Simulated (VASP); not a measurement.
A run of VASP 6.6.1 is set up as follows.

The input INCAR:

```
SYSTEM = KLi
  ALGO = Fast
  DIPOL = 0.5 0.5 0.294
  EDIFF = 1E-6
  ENCUT = 520
  GGA = PE
  IDIPOL = 3
  ISIF = 2
  ISMEAR = 0
  LASPH = .True.
  LCHARG = .True.
  LDIPOL = .True.
  LELF = .True.
  LREAL = .False.
  LVACPOTAV = .True.
  LVHAR = .True.
  LWAVE = .False.
  NBANDS = 13
  NELM = 100
  PREC = Accurate
  SIGMA = 0.02
```

File KPOINTS:

```
k-points
0
Gamma
  6 6 1
  0 0 0
```

POSCAR

```
KLi
1.0
    6.3175342762      0.0000003792      0.0000000000
   -3.1587674665      5.4711449829      0.0000000000
    0.0000000000      0.0000000000     23.8000000000
K Li
1 1
Direct
    0.3333333333      0.6666666667      0.2941176471
    0.0000000000      0.0000000000      0.2941176471
```

Potentials or basis: VASP PAW PBE potentials, release 64 (K_sv, Li_sv).

Run with:

```console
$ cat potpaw_PBE.64/K_sv/POTCAR potpaw_PBE.64/Li_sv/POTCAR > POTCAR
$ mpirun -np 1 vasp_std > vasp.out
```

Q: Predict the ionisation potential of the upper face.

A: 2.88 eV.

Q: Predict the band gap on the k mesh.

A: 0.27 eV, indirect (least direct gap 0.49 eV).

The PBE single point behind this (2 atoms in its input) took 7.1 min of wall time on one MPI rank of Intel Xeon Platinum 8259CL (Skylake/Cascade Lake). The host was shared, so the time is rough.
